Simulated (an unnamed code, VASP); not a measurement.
# Cross-check of Mo2H2NO2 (Mo2N(OH)2 MXene monolayer) between VASP and the unnamed code, part 2 of 2

Wanted: the spread between two codes on one cell, functional and k mesh. The cell is taken from a series of runs on this material, whose earlier steps may have relaxed, scaled, displaced or heated it; both programs get it as it stands.

VASP 6.6.1 and the unnamed code.

So far: The starting structure; the unnamed code: single point, PBE with D3(BJ).

## (3) VASP: single point, PBE with D3(BJ)

Level of this step: PBE with D3(BJ), no spin polarisation; plane waves and PAW (H, O, Mo_sv, N) (VASP).

The same cell, functional, mesh and smearing now go to VASP, with its own data sets.

Lines of VASP's logs that name or quote its potential files are left out.

INCAR

```
SYSTEM = Mo2H2NO2
PREC = Accurate
ENCUT = 520
EDIFF = 1E-06
NELM = 120
ISMEAR = -1
SIGMA = 0.02585
LREAL = .FALSE.
ALGO = Normal
GGA = PE
IVDW = 12
NBANDS = 30
LASPH = .TRUE.
LORBIT = 11
LWAVE = .FALSE.
LCHARG = .FALSE.
ISIF = 2
LDIPOL = .TRUE.
IDIPOL = 3
DIPOL = 0.5 0.5 0.5
LVHAR = .TRUE.
GGA_COMPAT = .FALSE.
NELMDL = -8
KPAR = 2
```

POSCAR

```
Mo2H2NO2
1.0
    2.8061247941      0.0000000000      0.0000000000
   -1.4030623970      2.4301753579      0.0000000000
    0.0000000000      0.0000000000     25.7168259259
H O Mo N
2 2 2 1
Direct
    0.3333333333      0.6666666667      0.3499654283
    0.6666666667      0.3333333333      0.6500345717
    0.3333333333      0.6666666667      0.3880233683
    0.6666666667      0.3333333333      0.6119766317
    0.6666666667      0.3333333333      0.4437429310
    0.3333333333      0.6666666667      0.5562570690
    0.0000000000      0.0000000000      0.5000000000
```

KPOINTS

```
Automatic mesh
0
Gamma
18 18 1
0 0 0
```

The projector-augmented-wave data sets are H, O, Mo_sv and N (PBE family, release 64).

Started as:

```sh
$ mpirun -np 2 vasp_std
```

Numbers of over 12 decimals in the logs are rounded to 6 here.

The log of the run:

```text
[banner, memory and clock lines left out]
running    2 mpi-ranks, on    1 nodes
 distrk:  each k-point on    1 cores,    2 groups
 distr:  one band on    1 cores,    1 groups

 POSCAR found type information on POSCAR H O MoN
 POSCAR found :  4 types and       7 ions
 LDA part: xc-table for (Slater+PW92), standard interpolation
 POSCAR, INCAR and KPOINTS ok, starting setup
 FFT: planning ... GRIDC
 FFT: planning ... GRID_SOFT
 FFT: planning ... GRID
 WAVECAR not read
 entering main loop
       N       E                     dE             d eps       ncg     rms          rms(c)
DAV:   1     0.453619959582E+03    0.45362E+03   -0.27013E+04  2708   0.136E+03
DAV:   2    -0.266494616875E+02   -0.48027E+03   -0.46514E+03  2806   0.385E+02
DAV:   3    -0.580851611120E+02   -0.31436E+02   -0.30490E+02  2680   0.949E+01
DAV:   4    -0.590001222502E+02   -0.91496E+00   -0.89262E+00  2944   0.153E+01
DAV:   5    -0.590204830139E+02   -0.20361E-01   -0.20268E-01  2734   0.192E+00
DAV:   6    -0.590210153778E+02   -0.53236E-03   -0.53219E-03  2976   0.286E-01
DAV:   7    -0.590210321828E+02   -0.16805E-04   -0.16804E-04  2734   0.442E-02
DAV:   8    -0.590210329141E+02   -0.73136E-06   -0.73138E-06  2560   0.823E-03    0.391E+01
DAV:   9    -0.521219557130E+02    0.68991E+01   -0.40222E+01  2542   0.377E+01    0.124E+01
DAV:  10    -0.515218607688E+02    0.60009E+00   -0.35944E+00  2836   0.134E+01    0.862E+00
DAV:  11    -0.514198564838E+02    0.10200E+00   -0.13558E+00  2816   0.512E+00    0.130E+00
DAV:  12    -0.513653540142E+02    0.54502E-01   -0.10225E+00  2816   0.360E+00    0.695E-01
DAV:  13    -0.513399691530E+02    0.25385E-01   -0.34701E-02  2794   0.122E+00    0.378E-01
DAV:  14    -0.513339702946E+02    0.59989E-02   -0.19306E-02  2830   0.653E-01    0.116E-01
DAV:  15    -0.513338337271E+02    0.13657E-03   -0.34604E-03  2808   0.325E-01    0.488E-02
DAV:  16    -0.513338060477E+02    0.27679E-04   -0.48151E-04  2794   0.117E-01    0.245E-02
DAV:  17    -0.513339530766E+02   -0.14703E-03   -0.12586E-04  2728   0.432E-02    0.147E-02
DAV:  18    -0.513340425264E+02   -0.89450E-04   -0.11573E-04  2490   0.292E-02    0.114E-02
DAV:  19    -0.513340847570E+02   -0.42231E-04   -0.11953E-04  2490   0.232E-02    0.754E-03
DAV:  20    -0.513340934206E+02   -0.86636E-05   -0.22298E-05  2610   0.121E-02    0.459E-03
DAV:  21    -0.513340969261E+02   -0.35054E-05   -0.10843E-05  2352   0.912E-03    0.267E-03
DAV:  22    -0.513341018852E+02   -0.49591E-05   -0.29229E-06  1814   0.594E-03    0.118E-03
DAV:  23    -0.513341046326E+02   -0.27475E-05   -0.94002E-07  1606   0.273E-03    0.421E-04
DAV:  24    -0.513341053937E+02   -0.76107E-06   -0.23522E-07  1476   0.190E-03
   1 F= -.52849018E+02 E0= -.52846104E+02  d E =-.582866E-02
```

From OUTCAR (step 3):

```text
ion  position               nearest neighbor table
   1  0.333  0.667  0.350-   3 0.98
   2  0.667  0.333  0.650-   4 0.98
   3  0.333  0.667  0.388-   1 0.98   5 2.16   5 2.16   5 2.16
   4  0.667  0.333  0.612-   2 0.98   6 2.16   6 2.16   6 2.16
   5  0.667  0.333  0.444-   3 2.16   3 2.16   3 2.16   7 2.17   7 2.17   7 2.17   6 3.32   6 3.32
                             6 3.32
   6  0.333  0.667  0.556-   4 2.16   4 2.16   4 2.16   7 2.17   7 2.17   7 2.17   5 3.32   5 3.32
                             5 3.32
   7  0.000  0.000  0.500-   5 2.17   6 2.17   6 2.17   5 2.17   5 2.17   6 2.17

  LATTYP: Found a hexagonal cell.
 ALAT       =     2.8061247941
 C/A-ratio  =     9.1645339437

 Subroutine GETGRP returns: Found 12 space group operations
 (whereof 12 operations were pure point group operations)

The static configuration has the point symmetry D_3d.

 Found     37 irreducible k-points:

   k-points           NKPTS =     37   k-points in BZ     NKDIM =     37   number of bands    NBANDS=     30

   dimension x,y,z NGX =    24 NGY =   24 NGZ =  192
   dimension x,y,z NGXF=    48 NGYF=   48 NGZF=  384

   ENCUT  =  520.0 eV  38.22 Ry    6.18 a.u.   5.22  5.22 47.82*2*pi/ulx,y,z

   NELECT =      47.0000    total number of electrons

 k-points in reciprocal lattice and weights: Automatic mesh
   0.00000000  0.00000000  0.00000000       0.003
   0.05555556 -0.00000000  0.00000000       0.019
   0.11111111 -0.00000000  0.00000000       0.019
   0.16666667 -0.00000000  0.00000000       0.019
   0.22222222 -0.00000000  0.00000000       0.019
   0.27777778 -0.00000000  0.00000000       0.019
   0.33333333 -0.00000000  0.00000000       0.019
   0.38888889  0.00000000  0.00000000       0.019
   0.44444444 -0.00000000  0.00000000       0.019
[...]
0.33333333  0.27777778  0.00000000       0.037
   0.33333333  0.33333333  0.00000000       0.006

 dipolmoment           0.000000      0.000000      0.000000 electrons x Angstroem

 average (electrostatic) potential at core
       1 -40.2185       2 -40.2185       3 -76.3044       4 -76.3044       5 -80.8713
       6 -80.8713       7 -67.9948

 E-fermi :   1.8996

 k-point     1 :       0.0000    0.0000    0.0000
  band No.  band energies     occupation
    ...
     24       0.6034      2.00000
     25       1.6400      1.99991
     26       1.6400      1.99991
     27       1.7545      1.99273
     28       1.7847      1.97681
     29       2.8477      0.00000
     30       2.8477      0.00000

 k-point     2 :       0.0556   -0.0000    0.0000
  band No.  band energies     occupation
    ...
     24       0.7173      2.00000
     25       1.5751      1.99999
     26       1.7020      1.99904
     27       1.8153      1.92607
     28       1.8496      1.74719
     29       2.8829      0.00000
     30       2.9307      0.00000

 k-point     3 :       0.1111   -0.0000    0.0000
  band No.  band energies     occupation
    ...
     22       0.0419      2.00000
     23       0.8324      2.00000
     24       0.8850      2.00000
     25       1.4018      2.00000
     26       1.8769      1.41268
     27       1.9673      0.13565
     28       2.0962      0.00099
     29       2.9793      0.00000
     30       3.1860      0.00000

 Edisp (eV)   -1.51491

  Total       0.02990     0.02990     0.34759     0.00000     0.00000    -0.00000
  in kB       0.27316     0.27316     3.17555     0.00000     0.00000    -0.00000
  external pressure =        1.24 kB  Pullay stress =        0.00 kB

  energy-cutoff  :      520.00
  volume of cell :      175.37
      direct lattice vectors                 reciprocal lattice vectors
     2.806124794  0.000000000  0.000000000     0.356363339  0.205746469  0.000000000
    -1.403062397  2.430175358  0.000000000     0.000000000  0.411492939  0.000000000
     0.000000000  0.000000000 25.716825926     0.000000000  0.000000000  0.038885048

 POSITION                                       TOTAL-FORCE (eV/Angst)
 -----------------------------------------------------------------------------------
     -0.00000      1.62012      9.00000        -0.000000     -0.000000     -0.082437
      1.40306      0.81006     16.71683        -0.000000      0.000000      0.082437
     -0.00000      1.62012      9.97873         0.000000     -0.000000      0.026086
      1.40306      0.81006     15.73810        -0.000000      0.000000     -0.026086
      1.40306      0.81006     11.41166         0.000000     -0.000000      0.008577
     -0.00000      1.62012     14.30517         0.000000      0.000000     -0.008577
      0.00000      0.00000     12.85841        -0.000000      0.000000      0.000000
 -----------------------------------------------------------------------------------
    total drift:                               -0.000000      0.000000      0.000000

  FREE ENERGIE OF THE ION-ELECTRON SYSTEM (eV)
  ---------------------------------------------------
  free  energy   TOTEN  =       -52.8490181582 eV

  energy  without entropy=      -52.8431894971  energy(sigma->0) =      -52.84610383

 vacuum level on the upper side and lower side of the slab         4.227         4.227

 total charge
# of ion       s       p       d       tot
------------------------------------------
    1        0.607   0.118   0.000   0.725
    2        0.607   0.118   0.000   0.725
    3        1.550   3.584   0.000   5.134
    4        1.550   3.584   0.000   5.134
    5        2.265   6.189   3.994  12.448
    6        2.265   6.189   3.994  12.448
    7        1.228   2.513   0.000   3.742
--------------------------------------------------
tot         10.071  22.295   7.989  40.355

[... 3 further parts left out ...]
```

This run has no spin polarisation, so a moment on Mo, if there is one, isn't seen. Its electron count is odd, so without a moment it is a metal by construction.

## (4) Differences

Known differences besides the potentials themselves: the cutoff is 420 eV in the unnamed code and 520 eV in VASP. Total energies have different zeros and are not compared.

The two programs side by side:

```
                                   quantity  unnamed  VASP  difference
 work function, lower of the two faces (eV)    2.32  2.33       -0.01
work function, higher of the two faces (eV)    2.32  2.33       -0.01
```

Where the cell holds vacuum, a pressure given here is an average over it and none of the material.

## (5) Results

| Property | Result |
| --- | --- |
| difference in work function, lower of the two faces (single point, PBE with D3(BJ)) | -0.0079 eV |

**Reading.** The difference in work function, lower of the two faces is -0.0079 eV (single point, PBE with D3(BJ)). Such differences can come from data sets, numerical settings and the points named under the comparisons, not from the functional's error against experiment.

[Lines on the potential files, build, host, timing and source positions are cut from VASP's logs without a mark.]

[Logs are printed without paths, hosts, clocks, repeated set-up lines and the standing remarks that a program may print on its own settings, such as how far it seeks lower states.]

[Hosts, paths, dates, database ids (printed as entryN), source tags and the programs' standing remarks are cut or masked in the printed files.]

[VASP runs that did not converge can be left out without a line of their own.]
